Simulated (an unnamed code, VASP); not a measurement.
# Cross-check of Ta (Ta wire along [111], 4 atoms a period) between VASP and the unnamed code, part 2 of 2

Aim: how closely do two programs agree when they are given the same cell, functional and k mesh? Of the first pair: The structure shown is the start of the unnamed-code relaxation below; VASP solves that cell, so the two are compared at the walk's first step.

VASP 6.6.1 and the unnamed code.

So far: The starting structure; the unnamed code: relaxation, PBE; VASP: single point, PBE, start cell, pair 1.

## 3. VASP: single point, PBE, start cell, pair 1 (continued)

Level of this step: PBE; plane waves and PAW (Ta_pv) (VASP).

Numbers of over 12 decimals in the logs are rounded to 6 here.

Parts of OUTCAR (step 3):

```text
ion  position               nearest neighbor table
   1  0.296  0.500  0.000-   2 2.88   3 2.88   2 3.32   3 3.32
   2  0.500  0.357  0.333-   4 2.88   1 2.88   3 2.88   4 3.32   3 3.32   1 3.32
   3  0.500  0.642  0.667-   4 2.88   2 2.88   1 2.88   2 3.32   4 3.32   1 3.32
   4  0.704  0.500  0.000-   2 2.88   3 2.88   2 3.32   3 3.32

  LATTYP: Found a simple orthorhombic cell.
 ALAT       =     2.8752040000
 B/A-ratio  =     3.3079391932
 C/A-ratio  =     3.9979771870

 Subroutine GETGRP returns: Found  4 space group operations
 (whereof  1 operations were pure point group operations)

The static configuration has the point symmetry C_1 .
 The point group associated with its full space group is C_2h.

 Found     15 irreducible k-points:

   k-points           NKPTS =     15   k-points in BZ     NKDIM =     15   number of bands    NBANDS=     28

   dimension x,y,z NGX =    80 NGY =   64 NGZ =   20
   dimension x,y,z NGXF=   160 NGYF=  128 NGZF=   40

   ENCUT  =  400.0 eV  29.40 Ry    5.42 a.u.  18.75 15.51  4.69*2*pi/ulx,y,z

   NELECT =      44.0000    total number of electrons

 k-points in reciprocal lattice and weights: Automatic mesh
   0.00000000  0.00000000  0.00000000       0.036
   0.00000000  0.00000000  0.03571429       0.071
   0.00000000  0.00000000  0.07142857       0.071
   0.00000000  0.00000000  0.10714286       0.071
   0.00000000  0.00000000  0.14285714       0.071
   0.00000000  0.00000000  0.17857143       0.071
   0.00000000  0.00000000  0.21428571       0.071
   0.00000000  0.00000000  0.25000000       0.071
   0.00000000  0.00000000  0.28571429       0.071
[...]
0.00000000  0.00000000  0.46428571       0.071
   0.00000000  0.00000000  0.50000000       0.036

 average (electrostatic) potential at core
       1 -44.4504       2 -44.2641       3 -44.2641       4 -44.4504

 E-fermi :  -1.4806

 k-point     1 :       0.0000    0.0000    0.0000
  band No.  band energies     occupation
    ...
     19      -2.4321      2.00000
     20      -2.2322      2.00000
     21      -1.9424      1.99980
     22      -1.6097      1.85940
     23      -1.5542      1.62639
     24      -1.2082      0.00857
     25      -1.0277      0.00023
     26      -0.7298      0.00000
     27      -0.3323      0.00000
     28      -0.2700      0.00000

 k-point     2 :       0.0000    0.0000    0.0357
  band No.  band energies     occupation
    ...
     19      -2.4215      2.00000
     20      -2.2220      2.00000
     21      -1.9107      1.99963
     22      -1.6112      1.86325
     23      -1.5574      1.64576
     24      -1.2054      0.00811
     25      -1.0400      0.00030
     26      -0.7419      0.00000
     27      -0.3587      0.00000
     28      -0.2842      0.00000

 k-point     3 :       0.0000    0.0000    0.0714
  band No.  band energies     occupation
    ...
     19      -2.3936      2.00000
     20      -2.1936      2.00000
     21      -1.8189      1.99770
     22      -1.6160      1.87496
     23      -1.5714      1.71993
     24      -1.1962      0.00675
     25      -1.0749      0.00060
     26      -0.7763      0.00000
     27      -0.4366      0.00000
     28      -0.3250      0.00000

  Total      -11.8846298     -6.3136593    -14.8111480      0.0000000     -0.8615545      0.0000000
  in kB      -60.5748601    -32.1801382    -75.4910527      0.0000000     -4.3912635      0.0000000
  external PRESSURE =     -56.0820170 kB  Pullay stress =       0.0000000 kB

  energy-cutoff  :      400.00
  volume of cell :      314.34
      direct lattice vectors                 reciprocal lattice vectors
    11.495000000  0.000000000  0.000000000     0.086994345  0.000000000  0.000000000
     0.000000000  9.511000000  0.000000000     0.000000000  0.105141415  0.000000000
     0.000000000  0.000000000  2.875204000     0.000000000  0.000000000  0.347801408

 POSITION                                       TOTAL-FORCE (eV/Angst)
 -----------------------------------------------------------------------------------
      3.40000      4.75538      0.00000         2.420262      0.000000     -0.000000
      5.74760      3.40000      0.95840         0.000000      2.239566      0.369698
      5.74760      6.11077      1.91680         0.000000     -2.239566     -0.369698
      8.09519      4.75538      0.00000        -2.420262      0.000000     -0.000000
 -----------------------------------------------------------------------------------
    total drift:                               -0.000580     -0.000552      0.000002

  FREE ENERGIE OF THE ION-ELECTRON SYSTEM (eV)
  ---------------------------------------------------
  free  energy   TOTEN  =       -37.3071487205 eV

  energy  without entropy=      -37.2401394480  energy(sigma->0) =      -37.27364408

 total charge
# of ion       s       p       d       tot
------------------------------------------
    1        0.401   6.010   2.307   8.718
    2        0.375   6.060   2.304   8.739
    3        0.375   6.060   2.304   8.739
    4        0.401   6.010   2.307   8.718
--------------------------------------------------
tot          1.551  24.140   9.224  34.914

[... 3 further parts left out ...]
```

## 4. Differences

Known differences besides the potentials themselves: the data sets hold 52 valence electrons in the unnamed code (on its default PAW (the set named soft_2) files) and 44 in VASP; the cutoff is 420 eV in the unnamed code and 400 eV in VASP. Total energies have different zeros and are not compared.

Forces (eV/Å; atoms numbered as in POSCAR):

| atom | unnamed code x, y, z | VASP x, y, z |
| --- | --- | --- |
| Ta1 | 2.411, 0.000, 0.000 | 2.420, 0.000, 0.000 |
| Ta2 | 0.000, 2.227, 0.375 | 0.000, 2.240, 0.370 |
| Ta3 | 0.000, -2.227, -0.375 | 0.000, -2.240, -0.370 |
| Ta4 | -2.411, 0.000, 0.000 | -2.420, 0.000, 0.000 |

The forces differ by 6.8 meV/Å r.m.s., which is 0.5 % of the r.m.s. force of 1.355 eV/Å (both taken over all components).

## 5. The unnamed code: relaxation, PBE

This run makes the geometry at which the two programs are then compared. The cell compared in this pair holds 345.42 Å³, against 314.34 Å³ for the pair before.

The structure compared here is the end of the unnamed-code relaxation.

This is the run of step 2 again, met here at its other cell.

## 6. VASP: single point, PBE, cell relaxed in part, pair 2

The same cell, functional, mesh and smearing now go to VASP, with its own data sets.

Input file INCAR:

```
SYSTEM = Ta
PREC = Accurate
ENCUT = 500
EDIFF = 1E-06
NELM = 120
ISMEAR = -1
SIGMA = 0.05
LREAL = .FALSE.
ALGO = Normal
GGA = PE
NBANDS = 28
LASPH = .TRUE.
LORBIT = 11
LWAVE = .FALSE.
LCHARG = .FALSE.
ISIF = 2
GGA_COMPAT = .FALSE.
KPAR = 2
```

Input file POSCAR:

```
Ta
1.0
   11.4950000000      0.0000000000      0.0000000000
    0.0000000000      9.5110000000      0.0000000000
    0.0000000000      0.0000000000      3.1594162099
Ta
4
Direct
    0.3694710776      0.4999878380      0.0000000000
    0.5000082220      0.3421113368      0.4999777549
    0.5000082220      0.6578643392      0.5000222451
    0.6305453664      0.4999878380      0.0000000000
```

Input file KPOINTS:

```
Automatic mesh
0
Gamma
1 1 28
0 0 0
```

PAW data sets: Ta_pv (PBE family, release 64).

Launch:

```
$ mpirun -np 2 vasp_std
```

The program printed:

```text
[... set-up lines as in an earlier step ...]
 entering main loop
       N       E                     dE             d eps       ncg     rms          rms(c)
DAV:   1     0.270275259876E+03    0.27028E+03   -0.23061E+04  1160   0.121E+03
DAV:   2    -0.254555892423E+02   -0.29573E+03   -0.28971E+03  1060   0.289E+02
DAV:   3    -0.447284396062E+02   -0.19273E+02   -0.18680E+02  1068   0.592E+01
DAV:   4    -0.455851368424E+02   -0.85670E+00   -0.83932E+00  1208   0.103E+01
[...]
DAV:  17    -0.394933293520E+02   -0.54918E-04   -0.21919E-05  1000   0.242E-02    0.370E-03
DAV:  18    -0.394933352372E+02   -0.58852E-05   -0.39094E-06   852   0.144E-02    0.181E-03
DAV:  19    -0.394933361031E+02   -0.86591E-06   -0.67371E-07   652   0.449E-03
   1 F= -.39493336E+02 E0= -.39472971E+02  d E =-.407307E-01
```

From OUTCAR (step 6):

```text
  Total        0.0006297     -0.2012932      0.1063579      0.0000000     -0.0011098      0.0000000
  in kB        0.0029209     -0.9336793      0.4933310      0.0000000     -0.0051475      0.0000000
  external PRESSURE =      -0.1458091 kB  Pullay stress =       0.0000000 kB

 POSITION                                       TOTAL-FORCE (eV/Angst)
 -----------------------------------------------------------------------------------
      4.24707      4.75538      0.00000        -0.008265      0.000000      0.000000
      5.74759      3.25382      1.57964         0.000000     -0.017709      0.000365
      5.74759      6.25695      1.57978         0.000000      0.017709     -0.000365
      7.24812      4.75538      0.00000         0.008265      0.000000      0.000000
 -----------------------------------------------------------------------------------
    total drift:                                0.000000      0.000000     -0.000000

  FREE ENERGIE OF THE ION-ELECTRON SYSTEM (eV)
  ---------------------------------------------------
  free  energy   TOTEN  =       -39.4933361031 eV

  energy  without entropy=      -39.4526054210  energy(sigma->0) =      -39.47297076

[... 1 part as in an earlier step ...]

[... 2 further parts left out ...]
[key lines of the parts left out:]
E-fermi :  -1.3419
```

## 7. Differences

What differs besides the data sets and the points named for the pairs above, as far as they apply: the data sets hold 52 valence electrons in the unnamed code (on its default PAW (the set named soft_2) files) and 44 in VASP; the cutoff is 420 eV in the unnamed code and 500 eV in VASP; the unnamed code's pressure holds a Pulay correction, VASP's none. Total energies have different zeros and are not compared.

Both answers:

| quantity | unnamed code | VASP | difference |
| --- | --- | --- | --- |
| pressure (GPa) | -0.03 | -0.01 | -0.02 |

The largest component of a force difference here is 15 meV/Å.

## 8. Results

| Quantity | Value |
| --- | --- |
| r.m.s. force difference (single point, PBE, start cell, pair 1) | 0.50 % of the r.m.s. force |
| difference in pressure (single point, PBE, cell relaxed in part, pair 2) | -0.016 GPa |
| r.m.s. force difference (single point, PBE, cell relaxed in part, pair 2) | 8.5 meV/Å |

**Reading.** The r.m.s. force difference is 8.5 meV/Å (single point, PBE, cell relaxed in part, pair 2), within the 12 meV/Å picked in this series as the mark of a large difference. The data sets hold unlike numbers of valence electrons (52 in the unnamed code and 44 in VASP), so part of the differences may come from the potentials. How closely two codes agree says nothing of how well the functional describes the real material.

[Lines on the potential files, build, host, timing and source positions are cut from VASP's logs without a mark.]

[Logs are printed without paths, hosts, clocks, repeated set-up lines and the standing remarks that a program may print on its own settings, such as how far it seeks lower states.]

[Hosts, paths, dates, database ids (printed as entryN), source tags and the programs' standing remarks are cut or masked in the printed files.]

[VASP runs that did not converge can be left out without a line of their own.]
